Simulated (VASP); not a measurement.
# KLuO2 (chalcopyrite type (invented)) (I-42d) in VASP: single point with PBE

Aim: the single point of KLuO2 (chalcopyrite type (invented)) with PBE.

All numbers are computed with VASP 6.6.1; they aren't measurements. Logs are shortened: lines on timing, memory, paths and dates and some standing lists are left out, and cuts for length are marked.

**1. The cell of the first run**

Symmetry: I-42d, No. 122, tetragonal system. Conventional cell: a = 5.857 Å, b = 5.857 Å, c = 9.018 Å, α = 90.00°, β = 90.00°, γ = 90.00°. Within 3.9 Å of K (site symmetry -4) lie 8 O at 2.71 to 3.81 Å and 4 K at 3.70 Å and 4 Lu at 3.70 Å. Lu (site symmetry -4) has 4 O at 2.08 Å within 2.8 Å. Within 2.8 Å of O (site symmetry 2) lie 2 Lu at 2.08 Å and 2 K at 2.71 Å.

**2. Single point, PBE, non-collinear spin, zero start, spin-orbit coupling**

File INCAR:

```
ALGO = Normal ; EDIFF = 1E-6
ENCUT = 520 ; GGA = PE
GGA_COMPAT = False ; ISIF = 2
ISMEAR = 0 ; KPAR = 4
LASPH = True ; LCHARG = True
LNONCOLLINEAR = True ; LORBIT = 11
LORBMOM = True ; LREAL = False
LSORBIT = True ; LVHAR = True
LWAVE = False ; MAGMOM = 0 0 0 0 0 0 0 0 0 0 0 0 0 0 0 0 0 0 0 0 0 0 0 0
NBANDS = 110 ; NELM = 150
PREC = Accurate ; SIGMA = 0.01
```

File KPOINTS:

```
k-points
0
Gamma
  6 6 6
```

File POSCAR:

```
KLuO2
1.0
   -2.9283623167      2.9283623167      4.5090187029
    2.9283623167     -2.9283623167      4.5090187029
    2.9283623167      2.9283623167     -4.5090187029
K Lu O
2 2 4
Direct
    0.0000000000      0.0000000000      0.0000000000
    0.7500000000      0.2500000000      0.5000000000
    0.5000000000      0.5000000000      0.0000000000
    0.2500000000      0.7500000000      0.5000000000
    0.3750000000      0.7870784118     -0.0879215882
    0.8750000000      0.4629215882      0.0879215882
    0.2129215882      0.1250000000      0.5879215882
    0.5370784118      0.6250000000      0.4120784118
```

Potentials or basis: VASP PAW PBE potentials, release 64 (K_sv, Lu, O).

Command:

```bash
$ cat potpaw_PBE.64/K_sv/POTCAR potpaw_PBE.64/Lu/POTCAR potpaw_PBE.64/O/POTCAR > POTCAR
$ mpirun -np 4 vasp_ncl > vasp.out
```

OUTCAR:

```text
EDIFF = 1E-6
   ENCUT = 520
   GGA = PE
   ISIF = 2
   ISMEAR = 0
   LASPH = True
   LNONCOLLINEAR = True
   LORBIT = 11
   LREAL = False
   LSORBIT = True
   NELM = 150
   PREC = Accurate

 ion  position               nearest neighbor table
   1  0.000  0.000  0.000-   6 2.71   8 2.71   7 2.71   5 2.71   4 3.70   2 3.70   4 3.70   2 3.70
                             2 3.70   4 3.70   2 3.70   4 3.70
   2  0.750  0.250  0.500-   7 2.71   5 2.71   8 2.71   6 2.71   3 3.70   1 3.70   3 3.70   1 3.70
                             3 3.70   1 3.70   3 3.70   1 3.70
   3  0.500  0.500  0.000-   5 2.08   6 2.08   7 2.08   8 2.08   2 3.70   4 3.70   2 3.70   4 3.70
                             4 3.70   2 3.70   4 3.70   2 3.70
   4  0.250  0.750  0.500-   5 2.08   6 2.08   7 2.08   8 2.08   1 3.70   3 3.70   1 3.70   3 3.70
                             1 3.70   3 3.70   1 3.70   3 3.70
   5  0.375  0.787  0.912-   3 2.08   4 2.08   2 2.71   1 2.71
   6  0.875  0.463  0.088-   3 2.08   4 2.08   1 2.71   2 2.71
   7  0.213  0.125  0.588-   3 2.08   4 2.08   2 2.71   1 2.71
   8  0.537  0.625  0.412-   3 2.08   4 2.08   1 2.71   2 2.71

  LATTYP: Found a body centered tetragonal cell.
 ALAT       =     5.8567246334
 C/A-ratio  =     1.5397748691

  Lattice vectors:

 A1 = (  -2.9283623167,   2.9283623167,   4.5090187029)
 A2 = (   2.9283623167,  -2.9283623167,   4.5090187029)
 A3 = (   2.9283623167,   2.9283623167,  -4.5090187029)

Analysis of symmetry for initial positions (statically):
=====================================================================
 Subroutine PRICEL returns:
 Original cell was already a primitive cell.

 Routine SETGRP: Setting up the symmetry group for a
 body centered tetragonal supercell.

 Subroutine GETGRP returns: Found  8 space group operations
 (whereof  4 operations were pure point group operations)
 out of a pool of 16 trial point group operations.

The static configuration has the point symmetry S_4 .
 The point group associated with its full space group is D_2d.

Analysis of symmetry for dynamics (positions and initial velocities):
=====================================================================
 Subroutine PRICEL returns:
 Original cell was already a primitive cell.

 Routine SETGRP: Setting up the symmetry group for a
 body centered tetragonal supercell.

 Subroutine GETGRP returns: Found  8 space group operations
 (whereof  4 operations were pure point group operations)
 out of a pool of 16 trial point group operations.

The dynamic configuration has the point symmetry S_4 .
 The point group associated with its full space group is D_2d.

Analysis of structural, dynamic, and magnetic symmetry:
=====================================================================
 Subroutine PRICEL returns:
 Original cell was already a primitive cell.

 Routine SETGRP: Setting up the symmetry group for a
 body centered tetragonal supercell.

 Subroutine GETGRP returns: Found  8 space group operations
 (whereof  4 operations were pure point group operations)
 out of a pool of 16 trial point group operations.

The overall configuration has the point symmetry S_4 .
 The point group associated with its full space group is D_2d.

 Subroutine INISYM returns: Found  8 space group operations
 (whereof  4 operations are pure point group operations),
 and found     1 'primitive' translations

----------------------------------------------------------------------------------------

                                     Primitive cell

  volume of cell :     154.6649

  direct lattice vectors                    reciprocal lattice vectors
    -2.928362317  2.928362317  4.509018703     0.000000000  0.170743899  0.110888872
     2.928362317 -2.928362317  4.509018703     0.170743899  0.000000000  0.110888872
     2.928362317  2.928362317 -4.509018703     0.170743899  0.170743899  0.000000000

  length of vectors
     6.122243166  6.122243166  6.122243166     0.203592291  0.203592291  0.241468338

  position of ions in fractional coordinates (direct lattice)
[... 139 lines left out ...]
  free energy    TOTEN  =       -53.35753065 eV

  energy without entropy =      -53.35753065  energy(sigma->0) =      -53.35753065

 E-fermi :  -0.3134     XC(G=0):  -9.1278

 val. band max:       -0.4094892046   @ k =   0.0000   0.0000   0.0000
 cond. band min:       2.5192492849   @ k =   0.0000   0.0000   0.0000
 fundamental gap:      2.9287384895
 Fermi energy:        -0.3134016863

 k-point     1 :       0.0000    0.0000    0.0000
  band No.  band energies     occupation
      1     -53.1747      1.00000
      2     -53.1747      1.00000
      3     -53.1623      1.00000
      4     -53.1623      1.00000
      5     -28.8004      1.00000
      6     -28.8004      1.00000
[... 2557 lines left out ...]
    103       6.2378      0.00000
    104       6.3044      0.00000

 [... further k-points ...]

 [bands above 104 left out]

------------------------ aborting loop because EDIFF is reached ----------------------------------------

  FORCE on cell =-STRESS in cart. coord.  units (eV):
  Direction    XX          YY          ZZ          XY          YZ          ZX
  --------------------------------------------------------------------------------------
  -------------------------------------------------------------------------------------
  Total        3.9394699      3.9394699      3.3124101      0.0000000      0.0000000      0.0000000
  in kB       40.8090727     40.8090727     34.3133428      0.0000000      0.0000000      0.0000000
  external PRESSURE =      38.6438294 kB  Pullay stress =       0.0000000 kB

 VOLUME and BASIS-vectors are now :
 -----------------------------------------------------------------------------
  energy-cutoff  :      520.00
  volume of cell :      154.66
      direct lattice vectors                 reciprocal lattice vectors
    -2.928362317  2.928362317  4.509018703     0.000000000  0.170743899  0.110888872
     2.928362317 -2.928362317  4.509018703     0.170743899  0.000000000  0.110888872
     2.928362317  2.928362317 -4.509018703     0.170743899  0.170743899  0.000000000

 POSITION                                       TOTAL-FORCE (eV/Angst)
 -----------------------------------------------------------------------------------
      0.00000      0.00000      0.00000        -0.000000      0.000000      0.000000
     -0.00000      2.92836      2.25451        -0.000000      0.000000      0.000000
      0.00000      0.00000      4.50902        -0.000000     -0.000000      0.000000
      2.92836     -0.00000      2.25451        -0.000000     -0.000000     -0.000000
      3.87761      1.46418      1.12725         0.266468     -0.000000      0.000000
     -0.94925      1.46418      5.63627        -0.266468      0.000000     -0.000000
      1.46418      1.97911     -1.12725        -0.000000     -0.266468     -0.000000
      1.46418      0.94925      3.38176        -0.000000      0.266468      0.000000
 -----------------------------------------------------------------------------------
    total drift:                                0.000005      0.000005      0.000006

  FREE ENERGIE OF THE ION-ELECTRON SYSTEM (eV)
  ---------------------------------------------------
  free  energy   TOTEN  =       -53.3575306538 eV

  energy  without entropy=      -53.3575306538  energy(sigma->0) =      -53.35753065

 orbital moment (x)

 # of ion     p       d       f       tot
 ------------------------------------------------
  1        -0.000  -0.000   0.000  -0.000
  2         0.000  -0.000   0.000   0.000
  3         0.000   0.000   0.000   0.000
  4        -0.000  -0.000   0.000   0.000
  5        -0.000   0.000   0.000  -0.000
  6         0.000   0.000   0.000   0.000
  7         0.000   0.000   0.000   0.000
  8         0.000   0.000   0.000   0.000
 ------------------------------------------------
            0.000  -0.000   0.000   0.000

 orbital moment (y)

 # of ion     p       d       f       tot
 ------------------------------------------------
  1        -0.000  -0.000   0.000  -0.000
  2        -0.000   0.000   0.000  -0.000
  3        -0.000   0.000  -0.000  -0.000
  4         0.000  -0.000  -0.000  -0.000
  5         0.000   0.000   0.000   0.000
  6         0.000   0.000   0.000   0.000
  7        -0.000   0.000   0.000  -0.000
  8         0.000   0.000   0.000   0.000
 ------------------------------------------------
           -0.000   0.000  -0.000  -0.000

 orbital moment (z)

 # of ion     p       d       f       tot
 ------------------------------------------------
  1        -0.000   0.000   0.000   0.000
  2         0.000  -0.000   0.000  -0.000
  3         0.000   0.000   0.000   0.000
  4        -0.000  -0.000  -0.000  -0.000
  5         0.000   0.000   0.000   0.000
  6         0.000   0.000   0.000   0.000
  7        -0.000   0.000   0.000  -0.000
  8         0.000   0.000   0.000   0.000
 ------------------------------------------------
            0.000  -0.000   0.000   0.000

 Spin-Orbit-Coupling matrix elements

 Ion:    1  E_soc:     -0.0079898
 l=   1
     0.0000000    -0.0013307    -0.0013333
    -0.0013307     0.0000000    -0.0013307
    -0.0013333    -0.0013307     0.0000000
 l=   2
     0.0000000    -0.0000000     0.0000000    -0.0000000    -0.0000001
    -0.0000000     0.0000000     0.0000001     0.0000000    -0.0000001
     0.0000000     0.0000001     0.0000000     0.0000001     0.0000000
    -0.0000000     0.0000000     0.0000001     0.0000000    -0.0000001
    -0.0000001    -0.0000001     0.0000000    -0.0000001     0.0000000
 l=   3
     0.0000000     0.0000000     0.0000000     0.0000000     0.0000000     0.0000000     0.0000000
     0.0000000     0.0000000     0.0000000     0.0000000     0.0000000     0.0000000     0.0000000
     0.0000000     0.0000000     0.0000000     0.0000000     0.0000000     0.0000000     0.0000000
     0.0000000     0.0000000     0.0000000     0.0000000     0.0000000     0.0000000     0.0000000
[... 129 lines left out ...]
 l=   2
     0.0000000     0.0000000     0.0000000     0.0000000     0.0000000
     0.0000000     0.0000000     0.0000000     0.0000000     0.0000000
     0.0000000     0.0000000     0.0000000     0.0000000     0.0000000
     0.0000000     0.0000000     0.0000000     0.0000000     0.0000000
     0.0000000     0.0000000     0.0000000     0.0000000     0.0000000
 l=   3
     0.0000000     0.0000000     0.0000000     0.0000000     0.0000000     0.0000000     0.0000000
     0.0000000     0.0000000     0.0000000     0.0000000     0.0000000     0.0000000     0.0000000
     0.0000000     0.0000000     0.0000000     0.0000000     0.0000000     0.0000000     0.0000000
     0.0000000     0.0000000     0.0000000     0.0000000     0.0000000     0.0000000     0.0000000
     0.0000000     0.0000000     0.0000000     0.0000000     0.0000000     0.0000000     0.0000000
     0.0000000     0.0000000     0.0000000     0.0000000     0.0000000     0.0000000     0.0000000
     0.0000000     0.0000000     0.0000000     0.0000000     0.0000000     0.0000000     0.0000000

 total charge

# of ion       s       p       d       f       tot
--------------------------------------------------
    1        1.962   5.587   0.039   0.000   7.587
    2        1.962   5.587   0.039   0.000   7.587
    3        2.270   6.158   1.131  14.164  23.724
    4        2.270   6.158   1.131  14.164  23.724
    5        1.560   3.468   0.000   0.000   5.027
    6        1.560   3.468   0.000   0.000   5.027
    7        1.560   3.468   0.000   0.000   5.027
    8        1.560   3.468   0.000   0.000   5.027
--------------------------------------------------
tot         14.702  37.359   2.341  28.329  82.731

 magnetization (x)

# of ion       s       p       d       f       tot
--------------------------------------------------
    1       -0.000  -0.000   0.000   0.000  -0.000
    2        0.000  -0.000   0.000   0.000  -0.000
    3        0.000   0.000   0.000   0.000   0.000
    4       -0.000   0.000   0.000   0.000  -0.000
    5       -0.000  -0.000   0.000   0.000  -0.000
    6        0.000   0.000   0.000   0.000   0.000
    7       -0.000   0.000   0.000   0.000   0.000
    8        0.000   0.000   0.000   0.000   0.000
--------------------------------------------------
tot          0.000   0.000   0.000   0.000   0.000

 magnetization (y)

# of ion       s       p       d       f       tot
--------------------------------------------------
    1        0.000   0.000   0.000   0.000   0.000
    2        0.000   0.000  -0.000   0.000   0.000
    3        0.000   0.000  -0.000   0.000  -0.000
    4        0.000   0.000   0.000   0.000   0.000
    5        0.000   0.000   0.000   0.000   0.000
    6        0.000   0.000   0.000   0.000   0.000
    7       -0.000  -0.000   0.000   0.000  -0.000
    8        0.000   0.000   0.000   0.000   0.000
--------------------------------------------------
tot          0.000   0.000  -0.000   0.000   0.000

 magnetization (z)

# of ion       s       p       d       f       tot
--------------------------------------------------
    1        0.000  -0.000   0.000   0.000  -0.000
    2       -0.000   0.000  -0.000   0.000   0.000
    3       -0.000   0.000   0.000   0.000   0.000
    4        0.000  -0.000  -0.000  -0.000  -0.000
    5       -0.000  -0.000   0.000   0.000  -0.000
    6       -0.000  -0.000   0.000   0.000  -0.000
    7        0.000   0.000   0.000   0.000   0.000
    8        0.000   0.000   0.000   0.000   0.000
--------------------------------------------------
tot         -0.000  -0.000  -0.000   0.000  -0.000
```

Wall time 9.9 min (4 MPI ranks of Intel Xeon 6975P-C (Granite Rapids), shared host); peak memory 1.4 GiB.

What came out:

```
Free energy                                           : -53.3575 eV
Pressure                                              : 3.9 GPa
Largest force                                         : 0.266 eV/Å
Net moment                                            : 0.00 μB per cell
Valence electrons inside the program's atomic spheres : K 7.59; Lu 23.72; O 5.03
```

Forces on the atoms (eV/Å):
```
K    0.000  0.000  0.000
K    0.000  0.000  0.000
Lu   0.000  0.000  0.000
Lu   0.000  0.000  0.000
O    0.266  0.000  0.000
O   -0.266  0.000  0.000
O    0.000 -0.266  0.000
O    0.000  0.266  0.000
```

Stress tensor (GPa, compression positive):
```
4.08 0.00 0.00
0.00 4.08 0.00
0.00 0.00 3.43
```

Moments on the atoms (μB; x, y, z):
```
K   0.00 0.00 0.00
K   0.00 0.00 0.00
Lu  0.00 0.00 0.00
Lu  0.00 0.00 0.00
O   0.00 0.00 0.00
O   0.00 0.00 0.00
O   0.00 0.00 0.00
O   0.00 0.00 0.00
```

Caveat: the cell stands under pressure.
